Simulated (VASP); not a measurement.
Li3Zn in VASP: the effect of target pressure

Li3Zn:

```
Li Zn
1.0
     4.05496    0.00000    0.00000
     0.00000    4.05496    0.00000
     0.00000    0.00000    4.05496
Li Zn
3 1
Direct
  0.50000 0.00000 0.00000
  0.00000 0.50000 0.00000
  0.00000 0.00000 0.50000
  0.50000 0.50000 0.50000
```

The cell was built by a generator and needn't be a form met in nature.

Alike in all runs:

- Program: VASP 6.6.1
- Task: relaxation of cell and atoms
- Functional: PBE
- Potentials or basis: VASP PAW PBE potentials, release 64 (Li_sv, Zn)
- Cutoff: 600 eV
- k mesh: 5 × 5 × 5
- Occupations: fermi-dirac, width 0.05 eV
- Spin: no spin polarisation

Each run relaxes the cell or the atoms first.

| target pressure | target pressure | relaxed volume (Å³/atom) |
| --- | --- | --- |
| 0 GPa | - | 16.67 |
| 2 GPa | 2 GPa | ? |
| 5 GPa | 5 GPa | 14.15 |
| 10 GPa | 10 GPa | 12.79 |
| 20 GPa | 20 GPa | 11.12 |
| 30 GPa | 30 GPa | 10.10 |

What does the run with target pressure 2 GPa give?

Relaxed volume 15.44 Å³/atom.

Worked out: In Murnaghan's law V^(-B') rises as a straight line in P. The other rows fit best with B' = 3.3, V0 = 16.66 Å³/atom and B0 = 24 GPa, which gives 15.46 Å³/atom at 2 GPa, against the run's 15.44.

Caveats: the cutoff is under 1.25 times the usual one of these potentials, so pressure, stress and relaxed cells hold a basis-set (Pulay) error; the cell is relaxed towards a set pressure, so the enthalpy falls and the energy may rise (some runs); the volume moved by over 15 % at a fixed basis, so the end points are rough (some runs); the relaxation stopped at its first step, so nothing moved (some runs).

Time and hardware: 6 timed runs behind this (PBE cell relaxation; inputs of 4 atoms) took 47 s to 11 min of wall time each (median 3.9 min), on one MPI rank of AMD EPYC 7R43 (Zen 3). Launch command: `mpirun -np 1 vasp_std > vasp.out`. The hosts were shared with other jobs.
